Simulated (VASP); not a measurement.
# CaTlCl$_{3}$ in VASP 6.6.1, single-point calculation

INCAR

```
LWAVE = .FALSE.
PREC = Normal
ENCUT = 520
ISMEAR = -1
GGA = PE
SIGMA = 0.02
NBANDS = 30
EDIFF = 1E-7
NELM = 79
IBRION = -1
LASPH = .TRUE.
LCHARG = .FALSE.
NSW = 0
LREAL = .FALSE.
ISIF = 2
```

KPOINTS

```
KPOINTS created by Atomic Simulation Environment
0
Gamma
6 6 6
0 0 0
```

POSCAR

```
Tl Ca Cl
 1.0000000000000000
     5.1216903905000004    0.0000000000000000    0.0000000000000000
     0.0000000000000000    5.1216903905000004    0.0000000000000000
     0.0000000000000000    0.0000000000000000    5.1216903905000004
 Tl  Ca  Cl
   1   1   3
Cartesian
  0.0000000000000000  0.0000000000000000  0.0000000000000000
  2.5608451952499998  2.5608451952499998  2.5608451952499998
  2.5608451952499998  2.5608451952499998  0.0000000000000000
  2.5608451952499998  0.0000000000000000  2.5608451952499998
  0.0000000000000000  2.5608451952499998  2.5608451952499998
```

The recommended PBE PAW datasets give the neutral cell 44 valence electrons.

Command

```
mpirun -np 1 vasp_std
```

Task: How does this run end, and what does it give?

Result: It converged. Results: gap between bands v and c on the k mesh 4.11 eV; least direct gap on the k mesh 4.32 eV; pressure 5.7 GPa. Band v is the last that the valence electrons fill when counted band by band, and c is the next.

OSZICAR

```
N       E                     dE             d eps       ncg     rms          rms(c)
DAV:   1     0.341078150048E+03    0.34108E+03   -0.21280E+04  1216   0.132E+03
DAV:   2     0.431179110075E+01   -0.33677E+03   -0.32679E+03  1552   0.322E+02
DAV:   3    -0.187786857623E+02   -0.23090E+02   -0.22967E+02  1716   0.769E+01
DAV:   4    -0.195924338392E+02   -0.81375E+00   -0.81262E+00  1924   0.118E+01
DAV:   5    -0.196118053859E+02   -0.19372E-01   -0.19371E-01  1682   0.137E+00    0.539E+00
DAV:   6    -0.187063703979E+02    0.90543E+00   -0.12445E+00  1372   0.480E+00    0.369E+00
DAV:   7    -0.184547368093E+02    0.25163E+00   -0.80465E-01  1440   0.402E+00    0.192E+00
DAV:   8    -0.184433530222E+02    0.11384E-01   -0.13959E-01  1438   0.186E+00    0.308E-01
DAV:   9    -0.184443227823E+02   -0.96976E-03   -0.11777E-02  1490   0.538E-01    0.164E-01
DAV:  10    -0.184451096456E+02   -0.78686E-03   -0.19413E-03  1430   0.277E-01    0.108E-01
DAV:  11    -0.184451303206E+02   -0.20675E-04   -0.29621E-04  1548   0.733E-02    0.275E-02
DAV:  12    -0.184451505686E+02   -0.20248E-04   -0.53705E-05  1328   0.349E-02    0.657E-03
DAV:  13    -0.184451527722E+02   -0.22036E-05   -0.47947E-06  1728   0.991E-03    0.234E-03
DAV:  14    -0.184451532234E+02   -0.45126E-06   -0.54274E-07  1262   0.321E-03    0.148E-03
DAV:  15    -0.184451531089E+02    0.11451E-06   -0.13259E-07  1086   0.184E-03    0.509E-04
DAV:  16    -0.184451530582E+02    0.50751E-07   -0.18042E-08   774   0.632E-04
   1 F= -.18445153E+02 E0= -.18445153E+02  d E =-.456807E-13
```

On sound settings PBE gives a gap of 4.11 eV on its mesh and a pressure of 5.7 GPa for the intended cell.

The VASP run behind this (5 atoms in its input) took 45 s of wall time on one MPI rank of Intel Xeon Platinum 8488C. The host was shared, so the time is rough.
